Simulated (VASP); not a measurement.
Given:

```
CELL_PARAMETERS angstrom
      4.93129     0.00000     0.00000
      0.00000     4.93129     0.00000
      0.00000     0.00000     4.93129
ATOMIC_POSITIONS crystal
  Cs 0.00000 0.00000 0.00000
```

Calculation: PBEsol GGA, VASP's PBE PAW potentials (set 64) (plane waves; VASP). Run with 400 eV cut-off, 8×8×8 Γ-centred mesh, tetrahedra with Blöchl corrections, potentials Cs_sv, 8 bands in all, the 5s and 5p semicore bands included.

Unless said otherwise, spin-orbit coupling is left out, though it shifts the bands of the heavy elements here.

Tabulate the total density of states (states/eV per cell) against energy (eV; zero at the valence-band maximum or, without a gap, the Fermi level).

```
E (eV) | DOS (states/eV)
    -9.98 |  0.00
    -9.77 |  0.00
    -9.67 |  0.00
    -9.47 |  0.00
    -9.26 |  0.00
    -9.16 |  0.00
    -8.96 |  0.00
    -8.75 |  0.00
    -8.65 |  0.00
    -8.45 |  0.00
    -8.24 |  0.00
    -8.14 |  0.00
    -7.94 |  0.00
    -7.74 |  0.00
    -7.63 |  0.00
    -7.43 |  0.00
    -7.22 |  0.00
    -7.12 |  0.00
    -6.92 |  0.00
    -6.72 |  0.00
    -6.61 |  0.00
    -6.41 |  0.00
    -6.21 |  0.00
    -6.11 |  0.00
    -5.90 |  0.00
    -5.70 |  0.00
    -5.60 |  0.00
    -5.39 |  0.00
    -5.19 |  0.00
    -5.09 |  0.00
    -4.88 |  0.00
    -4.68 |  0.00
    -4.58 |  0.00
    -4.37 |  0.00
    -4.17 |  0.00
    -4.07 |  0.00
    -3.86 |  0.00
    -3.66 |  0.00
    -3.56 |  0.00
    -3.35 |  0.00
    -3.15 |  0.00
    -2.95 |  0.00
    -2.85 |  0.00
    -2.64 |  0.00
    -2.44 |  0.00
    -2.34 |  0.00
    -2.13 |  0.00
    -1.93 |  0.00
    -1.83 |  0.00
    -1.62 |  0.02
    -1.42 | ## 0.24
    -1.32 | ## 0.28
    -1.11 | ### 0.42
    -0.91 | #### 0.52
    -0.81 | #### 0.58
    -0.60 | ##### 0.71
    -0.40 | ###### 0.91
    -0.30 | ####### 1.00
    -0.09 | ######## 1.16
     0.11 | ######### 1.25
     0.21 | ########### 1.51
     0.41 | ############# 1.85
     0.62 | ########### 1.55
     0.72 | ########### 1.50
     0.92 | ############### 2.04
     1.13 | ################## 2.55
     1.23 | ######################## 3.34
     1.43 | ######################## 3.35
     1.64 | ##################### 2.93
     1.74 | ############################## 4.19
     1.94 | ###################### 3.02
     2.15 | ######### 1.28
     2.25 | ################# 2.33
     2.45 | ######################### 3.44
     2.66 | ############ 1.65
     2.76 | ########## 1.36
     2.96 | ##### 0.74
     3.17 | ## 0.32
     3.27 | ## 0.23
     3.47 | # 0.13
```
The fall at the upper end of the table comes from the small number of bands computed: higher bands are missing there, so the empty states are undercounted and don't really end.

Within 2 eV below the Fermi level the largest weight inside VASP's projection spheres is Cs s, then Cs p.

The structure was generated: Cs was put into the simple-cubic type (Pm-3m), which need not be its known phase. It was relaxed first.
